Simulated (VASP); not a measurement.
Level of theory: LDA (Ceperley-Alder, Perdew-Zunger), VASP's LDA PAW potentials (set 64) (plane waves; VASP).

VASP ran on this input.

**POSCAR**
```
Ag
1
    0.0000000000     7.9967728384     7.9967728384
    7.9967728384     0.0000000000     7.9967728384
    7.9967728384     7.9967728384     0.0000000000
Ag
64
Direct
  0.0000000000   0.0000000000   0.0000000000
  0.0000000000   0.0000000000   0.2500000000
  0.0000000000   0.0000000000   0.5000000000
  0.0000000000   0.0000000000   0.7500000000
  0.0000000000   0.2500000000   0.0000000000
  0.0000000000   0.2500000000   0.2500000000
  0.0000000000   0.2500000000   0.5000000000
  0.0000000000   0.2500000000   0.7500000000
  0.0000000000   0.5000000000   0.0000000000
  0.0000000000   0.5000000000   0.2500000000
  0.0000000000   0.5000000000   0.5000000000
  0.0000000000   0.5000000000   0.7500000000
  0.0000000000   0.7500000000   0.0000000000
  0.0000000000   0.7500000000   0.2500000000
  0.0000000000   0.7500000000   0.5000000000
  0.0000000000   0.7500000000   0.7500000000
  0.2500000000   0.0000000000   0.0000000000
  0.2500000000   0.0000000000   0.2500000000
  0.2500000000   0.0000000000   0.5000000000
  0.2500000000   0.0000000000   0.7500000000
  0.2500000000   0.2500000000   0.0000000000
  0.2500000000   0.2500000000   0.2500000000
  0.2500000000   0.2500000000   0.5000000000
  0.2500000000   0.2500000000   0.7500000000
  0.2500000000   0.5000000000   0.0000000000
  0.2500000000   0.5000000000   0.2500000000
  0.2500000000   0.5000000000   0.5000000000
  0.2500000000   0.5000000000   0.7500000000
  0.2500000000   0.7500000000   0.0000000000
  0.2500000000   0.7500000000   0.2500000000
  0.2500000000   0.7500000000   0.5000000000
  0.2500000000   0.7500000000   0.7500000000
  0.5000000000   0.0000000000   0.0000000000
  0.5000000000   0.0000000000   0.2500000000
  0.5000000000   0.0000000000   0.5000000000
  0.5000000000   0.0000000000   0.7500000000
  0.5000000000   0.2500000000   0.0000000000
  0.5000000000   0.2500000000   0.2500000000
  0.5000000000   0.2500000000   0.5000000000
  0.5000000000   0.2500000000   0.7500000000
  0.5000000000   0.5000000000   0.0000000000
  0.5000000000   0.5000000000   0.2500000000
  0.5000000000   0.5000000000   0.5000000000
  0.5000000000   0.5000000000   0.7500000000
  0.5000000000   0.7500000000   0.0000000000
  0.5000000000   0.7500000000   0.2500000000
  0.5000000000   0.7500000000   0.5000000000
  0.5000000000   0.7500000000   0.7500000000
  0.7500000000   0.0000000000   0.0000000000
  0.7500000000   0.0000000000   0.2500000000
  0.7500000000   0.0000000000   0.5000000000
  0.7500000000   0.0000000000   0.7500000000
  0.7500000000   0.2500000000   0.0000000000
  0.7500000000   0.2500000000   0.2500000000
  0.7500000000   0.2500000000   0.5000000000
  0.7500000000   0.2500000000   0.7500000000
  0.7500000000   0.5000000000   0.0000000000
  0.7500000000   0.5000000000   0.2500000000
  0.7500000000   0.5000000000   0.5000000000
  0.7500000000   0.5000000000   0.7500000000
  0.7500000000   0.7500000000   0.0000000000
  0.7500000000   0.7500000000   0.2500000000
  0.7500000000   0.7500000000   0.5000000000
  0.7500000000   0.7500000000   0.7500000000
```

### INCAR
```
ALGO = Normal
EDIFF = 1E-7
ENCUT = 400
IBRION = 6
ISIF = 2
ISMEAR = 1
LASPH = .TRUE.
LCHARG = .FALSE.
LMAXMIX = 4
LPHON_DISPERSION = .TRUE.
LREAL = .FALSE.
LWAVE = .FALSE.
NELM = 100
NFREE = 2
NSW = 1
POTIM = 0.015
PREC = Accurate
SIGMA = 0.1
SYSTEM = Ag
```

### KPOINTS
```
Regular mesh
0
Gamma
  3 3 3
```

File QPOINTS:
```
k-points along high-symmetry lines
13
Line-mode
Cartesian
  0.000000   0.000000   0.000000 ! GAMMA
  0.000000   0.250101   0.000000 ! X

  0.000000   0.250101   0.000000 ! X
  0.062525   0.250101   0.062525 ! U

  0.187576   0.187576  -0.000000 ! K
  0.000000   0.000000   0.000000 ! GAMMA

  0.000000   0.000000   0.000000 ! GAMMA
  0.125050   0.125050   0.125050 ! L

  0.125050   0.125050   0.125050 ! L
  0.125050   0.250101  -0.000000 ! W

  0.125050   0.250101  -0.000000 ! W
  0.000000   0.250101   0.000000 ! X
```

POTCAR, in this order: Ag (LDA.64 set). Program: vasp_std.

Output of the run:

### OUTCAR
```
 ion  position               nearest neighbor table
   1  0.000  0.000  0.000-   2 2.83   4 2.83   5 2.83   8 2.83  13 2.83  14 2.83  17 2.83  20 2.83
                            29 2.83  49 2.83  50 2.83  53 2.83
   2  0.000  0.000  0.250-   1 2.83   3 2.83   5 2.83   6 2.83  14 2.83  15 2.83  17 2.83  18 2.83
                            30 2.83  50 2.83  51 2.83  54 2.83
   3  0.000  0.000  0.500-   2 2.83   4 2.83   6 2.83   7 2.83  15 2.83  16 2.83  18 2.83  19 2.83
                            31 2.83  51 2.83  52 2.83  55 2.83
   4  0.000  0.000  0.750-   1 2.83   3 2.83   7 2.83   8 2.83  13 2.83  16 2.83  19 2.83  20 2.83
                            32 2.83  49 2.83  52 2.83  56 2.83
   5  0.000  0.250  0.000-   1 2.83   2 2.83   6 2.83   8 2.83   9 2.83  12 2.83  17 2.83  21 2.83
                            24 2.83  53 2.83  54 2.83  57 2.83
   6  0.000  0.250  0.250-   2 2.83   3 2.83   5 2.83   7 2.83   9 2.83  10 2.83  18 2.83  21 2.83
                            22 2.83  54 2.83  55 2.83  58 2.83
   7  0.000  0.250  0.500-   3 2.83   4 2.83   6 2.83   8 2.83  10 2.83  11 2.83  19 2.83  22 2.83
                            23 2.83  55 2.83  56 2.83  59 2.83
   8  0.000  0.250  0.750-   1 2.83   4 2.83   5 2.83   7 2.83  11 2.83  12 2.83  20 2.83  23 2.83
                            24 2.83  53 2.83  56 2.83  60 2.83
   9  0.000  0.500  0.000-   5 2.83   6 2.83  10 2.83  12 2.83  13 2.83  16 2.83  21 2.83  25 2.83
                            28 2.83  57 2.83  58 2.83  61 2.83
  10  0.000  0.500  0.250-   6 2.83   7 2.83   9 2.83  11 2.83  13 2.83  14 2.83  22 2.83  25 2.83
                            26 2.83  58 2.83  59 2.83  62 2.83
  11  0.000  0.500  0.500-   7 2.83   8 2.83  10 2.83  12 2.83  14 2.83  15 2.83  23 2.83  26 2.83
                            27 2.83  59 2.83  60 2.83  63 2.83
  12  0.000  0.500  0.750-   5 2.83   8 2.83   9 2.83  11 2.83  15 2.83  16 2.83  24 2.83  27 2.83
                            28 2.83  57 2.83  60 2.83  64 2.83
  13  0.000  0.750  0.000-   1 2.83   4 2.83   9 2.83  10 2.83  14 2.83  16 2.83  25 2.83  29 2.83
                            32 2.83  49 2.83  61 2.83  62 2.83
  14  0.000  0.750  0.250-   1 2.83   2 2.83  10 2.83  11 2.83  13 2.83  15 2.83  26 2.83  29 2.83
                            30 2.83  50 2.83  62 2.83  63 2.83
  15  0.000  0.750  0.500-   2 2.83   3 2.83  11 2.83  12 2.83  14 2.83  16 2.83  27 2.83  30 2.83
                            31 2.83  51 2.83  63 2.83  64 2.83
  16  0.000  0.750  0.750-   3 2.83   4 2.83   9 2.83  12 2.83  13 2.83  15 2.83  28 2.83  31 2.83
                            32 2.83  52 2.83  61 2.83  64 2.83
  17  0.250  0.000  0.000-   1 2.83   2 2.83   5 2.83  18 2.83  20 2.83  21 2.83  24 2.83  29 2.83
                            30 2.83  33 2.83  36 2.83  45 2.83
  18  0.250  0.000  0.250-   2 2.83   3 2.83   6 2.83  17 2.83  19 2.83  21 2.83  22 2.83  30 2.83
                            31 2.83  33 2.83  34 2.83  46 2.83
  19  0.250  0.000  0.500-   3 2.83   4 2.83   7 2.83  18 2.83  20 2.83  22 2.83  23 2.83  31 2.83
                            32 2.83  34 2.83  35 2.83  47 2.83
  20  0.250  0.000  0.750-   1 2.83   4 2.83   8 2.83  17 2.83  19 2.83  23 2.83  24 2.83  29 2.83
                            32 2.83  35 2.83  36 2.83  48 2.83
  21  0.250  0.250  0.000-   5 2.83   6 2.83   9 2.83  17 2.83  18 2.83  22 2.83  24 2.83  25 2.83
                            28 2.83  33 2.83  37 2.83  40 2.83
  22  0.250  0.250  0.250-   6 2.83   7 2.83  10 2.83  18 2.83  19 2.83  21 2.83  23 2.83  25 2.83
                            26 2.83  34 2.83  37 2.83  38 2.83
  23  0.250  0.250  0.500-   7 2.83   8 2.83  11 2.83  19 2.83  20 2.83  22 2.83  24 2.83  26 2.83
                            27 2.83  35 2.83  38 2.83  39 2.83
  24  0.250  0.250  0.750-   5 2.83   8 2.83  12 2.83  17 2.83  20 2.83  21 2.83  23 2.83  27 2.83
                            28 2.83  36 2.83  39 2.83  40 2.83
  25  0.250  0.500  0.000-   9 2.83  10 2.83  13 2.83  21 2.83  22 2.83  26 2.83  28 2.83  29 2.83
                            32 2.83  37 2.83  41 2.83  44 2.83
  26  0.250  0.500  0.250-  10 2.83  11 2.83  14 2.83  22 2.83  23 2.83  25 2.83  27 2.83  29 2.83
                            30 2.83  38 2.83  41 2.83  42 2.83
  27  0.250  0.500  0.500-  11 2.83  12 2.83  15 2.83  23 2.83  24 2.83  26 2.83  28 2.83  30 2.83
                            31 2.83  39 2.83  42 2.83  43 2.83
  28  0.250  0.500  0.750-   9 2.83  12 2.83  16 2.83  21 2.83  24 2.83  25 2.83  27 2.83  31 2.83
                            32 2.83  40 2.83  43 2.83  44 2.83
  29  0.250  0.750  0.000-   1 2.83  13 2.83  14 2.83  17 2.83  20 2.83  25 2.83  26 2.83  30 2.83
                            32 2.83  41 2.83  45 2.83  48 2.83
  30  0.250  0.750  0.250-   2 2.83  14 2.83  15 2.83  17 2.83  18 2.83  26 2.83  27 2.83  29 2.83
                            31 2.83  42 2.83  45 2.83  46 2.83
  31  0.250  0.750  0.500-   3 2.83  15 2.83  16 2.83  18 2.83  19 2.83  27 2.83  28 2.83  30 2.83
                            32 2.83  43 2.83  46 2.83  47 2.83
  32  0.250  0.750  0.750-   4 2.83  13 2.83  16 2.83  19 2.83  20 2.83  25 2.83  28 2.83  29 2.83
                            31 2.83  44 2.83  47 2.83  48 2.83
  33  0.500  0.000  0.000-  17 2.83  18 2.83  21 2.83  34 2.83  36 2.83  37 2.83  40 2.83  45 2.83
                            46 2.83  49 2.83  52 2.83  61 2.83
  34  0.500  0.000  0.250-  18 2.83  19 2.83  22 2.83  33 2.83  35 2.83  37 2.83  38 2.83  46 2.83
                            47 2.83  49 2.83  50 2.83  62 2.83
  35  0.500  0.000  0.500-  19 2.83  20 2.83  23 2.83  34 2.83  36 2.83  38 2.83  39 2.83  47 2.83
                            48 2.83  50 2.83  51 2.83  63 2.83
  36  0.500  0.000  0.750-  17 2.83  20 2.83  24 2.83  33 2.83  35 2.83  39 2.83  40 2.83  45 2.83
                            48 2.83  51 2.83  52 2.83  64 2.83
  37  0.500  0.250  0.000-  21 2.83  22 2.83  25 2.83  33 2.83  34 2.83  38 2.83  40 2.83  41 2.83
                            44 2.83  49 2.83  53 2.83  56 2.83
...
```

File OSZICAR:
```
       N       E                     dE             d eps       ncg     rms          rms(c)
DAV:   1     0.472348638953E+04    0.47235E+04   -0.30953E+05  3376   0.138E+03
DAV:   2    -0.752135276770E+02   -0.47987E+04   -0.45619E+04  3400   0.357E+02
DAV:   3    -0.261049396237E+03   -0.18584E+03   -0.18100E+03  3584   0.750E+01
DAV:   4    -0.263061393358E+03   -0.20120E+01   -0.20048E+01  3568   0.753E+00
DAV:   5    -0.263074788374E+03   -0.13395E-01   -0.13393E-01  3592   0.608E-01    0.522E+01
DAV:   6    -0.242817737413E+03    0.20257E+02   -0.67893E+01  3482   0.178E+01    0.318E+01
DAV:   7    -0.241909721944E+03    0.90802E+00   -0.11760E+00  3504   0.172E+00    0.155E+01
DAV:   8    -0.241651353508E+03    0.25837E+00   -0.80517E-02  3512   0.622E-01    0.850E-01
DAV:   9    -0.241651892414E+03   -0.53891E-03   -0.17211E-03  3600   0.875E-02    0.942E-02
DAV:  10    -0.241651988424E+03   -0.96010E-04   -0.15196E-04  3472   0.258E-02    0.186E-02
DAV:  11    -0.241651988473E+03   -0.48531E-07   -0.22356E-06  3456   0.210E-03    0.985E-03
DAV:  12    -0.241651988646E+03   -0.17286E-06   -0.25063E-07  2384   0.109E-03    0.291E-03
DAV:  13    -0.241651988647E+03   -0.11642E-08   -0.46541E-08  1832   0.503E-04
   1 F= -.24165199E+03 E0= -.24165205E+03  d E =0.177013E-03
 Found     1 degrees of freedom:
       N       E                     dE             d eps       ncg     rms          rms(c)
DAV:   1    -0.241650667229E+03    0.13214E-02   -0.15434E+00  5112   0.172E+00    0.670E-02
DAV:   2    -0.241651318567E+03   -0.65134E-03   -0.68746E-03  5312   0.176E-01    0.487E-02
DAV:   3    -0.241651275311E+03    0.43256E-04   -0.80683E-05  5306   0.162E-02    0.290E-02
DAV:   4    -0.241651264137E+03    0.11174E-04   -0.74581E-05  5232   0.135E-02    0.786E-03
DAV:   5    -0.241651261751E+03    0.23860E-05   -0.45813E-06  5240   0.521E-03    0.345E-03
DAV:   6    -0.241651261422E+03    0.32921E-06   -0.11698E-06  5280   0.173E-03    0.102E-03
DAV:   7    -0.241651261413E+03    0.84983E-08   -0.55228E-08  2816   0.501E-04
   2 F= -.24165126E+03 E0= -.24165132E+03  d E =0.178125E-03
       N       E                     dE             d eps       ncg     rms          rms(c)
DAV:   1    -0.241649193467E+03    0.20680E-02   -0.54975E+00  5088   0.305E+00    0.136E-01
DAV:   2    -0.241651475694E+03   -0.22822E-02   -0.24505E-02  5312   0.332E-01    0.965E-02
DAV:   3    -0.241651298617E+03    0.17708E-03   -0.35132E-04  5314   0.341E-02    0.511E-02
DAV:   4    -0.241651270895E+03    0.27722E-04   -0.21270E-04  5232   0.244E-02    0.144E-02
DAV:   5    -0.241651262487E+03    0.84076E-05   -0.16469E-05  5234   0.913E-03    0.658E-03
DAV:   6    -0.241651261423E+03    0.10642E-05   -0.44778E-06  5312   0.330E-03    0.185E-03
DAV:   7    -0.241651261417E+03    0.64465E-08   -0.10783E-07  3272   0.856E-04
   3 F= -.24165126E+03 E0= -.24165132E+03  d E =0.178121E-03
```

### OUTCAR
```
------------------------ aborting loop because EDIFF is reached ----------------------------------------
  FORCE on cell =-STRESS in cart. coord.  units (eV):
  Direction    XX          YY          ZZ          XY          YZ          ZX
  --------------------------------------------------------------------------------------
  Total        0.2853050      0.2852537      0.2852537      0.0000000      0.0000000      0.0000000
  in kB        0.4469364      0.4468560      0.4468560      0.0000000      0.0000000      0.0000000
  external PRESSURE =       0.4468828 kB  Pullay stress =       0.0000000 kB
  volume of cell :     1022.76
      direct lattice vectors                 reciprocal lattice vectors
     0.000000000  7.996772838  7.996772838    -0.062525222  0.062525222  0.062525222
     7.996772838  0.000000000  7.996772838     0.062525222 -0.062525222  0.062525222
     7.996772838  7.996772838  0.000000000     0.062525222  0.062525222 -0.062525222
 POSITION                                       TOTAL-FORCE (eV/Angst)
 -----------------------------------------------------------------------------------
     -0.01500      0.00000      0.00000         0.097127      0.000000     -0.000000
      1.99919      1.99919      0.00000        -0.012592     -0.014611     -0.000000
      3.99839      3.99839      0.00000         0.000153      0.000286     -0.000000
      5.99758      5.99758      0.00000        -0.013195     -0.015445     -0.000000
      1.99919      0.00000      1.99919        -0.012592      0.000000     -0.014611
      3.99839      1.99919      1.99919        -0.000479     -0.000236     -0.000236
      5.99758      3.99839      1.99919        -0.000159     -0.000239      0.000223
      7.99677      5.99758      1.99919         0.002845      0.000034     -0.000034
      3.99839      0.00000      3.99839         0.000153      0.000000      0.000286
      5.99758      1.99919      3.99839        -0.000159      0.000223     -0.000239
      7.99677      3.99839      3.99839        -0.000186      0.000000     -0.000000
      9.99597      5.99758      3.99839        -0.000158      0.000221     -0.000238
      5.99758      0.00000      5.99758        -0.013195      0.000000     -0.015445
      7.99677      1.99919      5.99758         0.002845     -0.000034      0.000034
      9.99597      3.99839      5.99758        -0.000158     -0.000238      0.000221
     11.99516      5.99758      5.99758        -0.000474     -0.000240     -0.000240
      0.00000      1.99919      1.99919         0.002845     -0.000034     -0.000034
      1.99919      3.99839      1.99919        -0.000158     -0.000238     -0.000221
      3.99839      5.99758      1.99919        -0.000474     -0.000240      0.000240
      5.99758      7.99677      1.99919        -0.013195      0.000000      0.015445
      1.99919      1.99919      3.99839        -0.000158     -0.000221     -0.000238
      3.99839      3.99839      3.99839         0.000070      0.000000     -0.000000
      5.99758      5.99758      3.99839        -0.000159     -0.000223      0.000239
      7.99677      7.99677      3.99839         0.000441      0.000000     -0.000006
      3.99839      1.99919      5.99758        -0.000474      0.000240     -0.000240
      5.99758      3.99839      5.99758        -0.000159      0.000239     -0.000223
      7.99677      5.99758      5.99758        -0.000121      0.000002      0.000002
      9.99597      7.99677      5.99758         0.000085      0.000000      0.000174
      5.99758      1.99919      7.99677        -0.013195      0.015445     -0.000000
      7.99677      3.99839      7.99677         0.000441     -0.000006     -0.000000
      9.99597      5.99758      7.99677         0.000085      0.000174     -0.000000
     11.99516      7.99677      7.99677        -0.001471      0.000000     -0.000000
      0.00000      3.99839      3.99839        -0.000186      0.000000     -0.000000
      1.99919      5.99758      3.99839        -0.000158      0.000221      0.000238
      3.99839      7.99677      3.99839         0.000153      0.000000     -0.000286
      5.99758      9.99597      3.99839        -0.000159      0.000223      0.000239
      1.99919      3.99839      5.99758        -0.000158      0.000238      0.000221
      3.99839      5.99758      5.99758        -0.000479      0.000236      0.000236
      5.99758      7.99677      5.99758         0.000091      0.000000     -0.000176
      7.99677      9.99597      5.99758        -0.000121     -0.000002      0.000002
      3.99839      3.99839      7.99677         0.000153     -0.000286     -0.000000
      5.99758      5.99758      7.99677         0.000091     -0.000176     -0.000000
      7.99677      7.99677      7.99677         0.001555      0.000000     -0.000000
      9.99597      9.99597      7.99677         0.000085     -0.000174     -0.000000
      5.99758      3.99839      9.99597        -0.000159      0.000239      0.000223
      7.99677      5.99758      9.99597        -0.000121      0.000002     -0.000002
      9.99597      7.99677      9.99597         0.000085      0.000000     -0.000174
     11.99516      9.99597      9.99597        -0.000474      0.000240      0.000240
      0.00000      5.99758      5.99758         0.002845      0.000034      0.000034
      1.99919      7.99677      5.99758        -0.012592      0.000000      0.014611
      3.99839      9.99597      5.99758        -0.000479     -0.000236      0.000236
      5.99758     11.99516      5.99758        -0.000159     -0.000239     -0.000223
      1.99919      5.99758      7.99677        -0.012592      0.014611     -0.000000
      3.99839      7.99677      7.99677        -0.001452      0.000000     -0.000000
      5.99758      9.99597      7.99677         0.000091      0.000176     -0.000000
      7.99677     11.99516      7.99677         0.000441      0.000006     -0.000000
      3.99839      5.99758      9.99597        -0.000479      0.000236     -0.000236
      5.99758      7.99677      9.99597         0.000091      0.000000      0.000176
      7.99677      9.99597      9.99597        -0.000121     -0.000002     -0.000002
      9.99597     11.99516      9.99597        -0.000158      0.000238     -0.000221
      5.99758      5.99758     11.99516        -0.000159     -0.000223     -0.000239
      7.99677      7.99677     11.99516         0.000441      0.000000      0.000006
      9.99597      9.99597     11.99516        -0.000158     -0.000221      0.000238
     11.99516     11.99516     11.99516         0.000070      0.000000     -0.000000
 -----------------------------------------------------------------------------------
    total drift:                                0.000331     -0.000000     -0.000000
  FREE ENERGIE OF THE ION-ELECTRON SYSTEM (eV)
  ---------------------------------------------------
  free  energy   TOTEN  =      -241.6512614167 eV

  energy  without entropy=     -241.6514395374  energy(sigma->0) =     -241.65132079
```
(Selected blocks of OUTCAR.)

The cell is a supercell, built from Ag (fcc).
